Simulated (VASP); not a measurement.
A convergence study with VASP on CsPbCl$_{3}$ (cubic perovskite): one setting is varied, all else stays as given below, so the limit is that of these other settings. ε∞ is the independent-particle value.

```xyz
5
Lattice="5.6100 0.0000 0.0000 0.0000 5.6100 0.0000 0.0000 0.0000 5.6100" Properties=species:S:1:pos:R:3 pbc="T T T"
Cs     0.0000     0.0000     0.0000
Pb     2.8050     2.8050     2.8050
Cl     2.8050     0.0000     2.8050
Cl     0.0000     2.8050     2.8050
Cl     2.8050     2.8050     0.0000
```

Method: PBE GGA, VASP's PBE PAW potentials (set 64) (plane waves; VASP 6.6.1). The tightest run used: 550 eV cut-off, 4×4×4 Γ-centred mesh, Gaussian smearing of 0.050 eV, potentials Cs_sv Pb_d Cl.

Q: The settings run are NBANDS = 23; NBANDS = 24; NBANDS = 26; NBANDS = 30; NBANDS = 38; NBANDS = 54; NBANDS = 86; NBANDS = 150. From which on does the mean ε∞ stay within 0.3  of the tightest run?

A: From NBANDS = 38 on: it is off by 0.28 there and by no more than 0.3 in any finer run, while NBANDS = 30 is off by 0.71.
| setting | mean ε∞ | bands | difference judged () |
|---|---|---|---|
| NBANDS = 23 | 2.61 | 23 | 2.30 |
| NBANDS = 24 | 3.37 | 24 | 1.54 |
| NBANDS = 26 | 3.78 | 26 | 1.12 |
| NBANDS = 30 | 4.19 | 30 | 0.71 |
| NBANDS = 38 | 4.62 | 38 | 0.28 |
| NBANDS = 54 | 4.83 | 54 | 0.07 |
| NBANDS = 86 | 4.89 | 86 | 0.02 |
| NBANDS = 150 | 4.91 | 150 | 0.00 |

The compound is CsPbCl3 in the cubic perovskite structure, the ideal cubic form; the compound distorts at low or room temperature. The cell was not relaxed at this level.
